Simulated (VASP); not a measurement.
Given:

```yaml
crystal:
  lattice:
    - [0.02018, 2.01772, 2.01772]
    - [2.01772, 0.02018, 2.01772]
    - [2.03789, 2.03789, 0.00000]
  atoms:
    - { symbol: Al, position: [0.00000, 0.00000, 0.00000] }
```

The numbers are results of PBE GGA, VASP's PBE PAW potentials (set 64) (plane waves; VASP), not measurements. Numerical set-up: 480 eV cut-off, 14×14×14 Γ-centred mesh, first-order Methfessel-Paxton smearing of 0.10 eV, potentials Al.

Task: What does the run give for the energy per atom (σ→0), band gap (on the k-mesh) with the smallest direct gap where there is one?

Result: 
```
Quantity                                                    Result
------------------------  ----------------------------------------
band gap (on the k-mesh)  none (metal, semimetal or under 0.01 eV)
energy per atom (σ→0)                               -3738 meV/atom
```

The compound is Al in the fcc structure. This cell was strained or had an atom moved on purpose.
